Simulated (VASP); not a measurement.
CdS (relaxed from the zinc blende structure, space group F-43m) is relaxed at rising pressure, each step from the one before. Symmetry mostly holds the structure type, and other phases were not tried. The mesh follows the cell, and a change of mesh leaves a small step in the series.

Here is the system:

```cif
data_Cd4S4
_chemical_formula_sum 'Cd4 S4'
_space_group_name_H-M_alt 'F-43m'
_space_group_IT_number 216
_space_group_name_Hall 'F -4 2 3'
_cell_length_a 5.83657
_cell_length_b 5.83657
_cell_length_c 5.83657
_cell_angle_alpha 90.000
_cell_angle_beta 90.000
_cell_angle_gamma 90.000
loop_
_atom_site_label
_atom_site_type_symbol
_atom_site_symmetry_multiplicity
_atom_site_Wyckoff_symbol
_atom_site_fract_x
_atom_site_fract_y
_atom_site_fract_z
_atom_site_occupancy
Cd1 Cd 4 a 0.00000 0.00000 0.00000 1
S1 S 4 d 0.75000 0.75000 0.75000 1
```
(The calculation used a cell of 2 atoms; values per cell refer to that cell.)

Computed with PBEsol GGA, VASP's PBE PAW potentials (set 64) (plane waves; VASP). Settings: 500 eV cut-off, 8×8×8 Γ-centred mesh, Gaussian smearing of 0.050 eV, potentials Cd S.

| P (GPa) | V (Å³/atom) | H − H(0) (eV/atom) | space group | gap on the mesh (eV) | k-mesh |
|---|---|---|---|---|---|
| 0 | 24.85 | 0.000 | F-43m | 1.00 | 8×8×8 |
| 5 | [?] | [?] | F-43m | 1.14 | 8×8×8 |
| 10 | 21.99 | 1.453 | F-43m | 1.25 | 8×8×8 |
| 20 | 20.28 | 2.768 | F-43m | 1.39 | 8×8×8 |
| 30 | [?] | [?] | F-43m | 1.49 | 9×9×9 |
| 45 | 17.73 | 5.714 | F-43m | 1.59 | 9×9×9 |

Q: Fill in the missing entries.

A: 
- 5, V (Å³/atom): 23.19
- 5, H − H(0) (eV/atom): 0.748
- 30, V (Å³/atom): 19.07
- 30, H − H(0) (eV/atom): 3.994

Pressures at which the relaxation failed are left out.

The structure was generated: CdS was put into the zinc blende type (F-43m), which need not be its known phase.
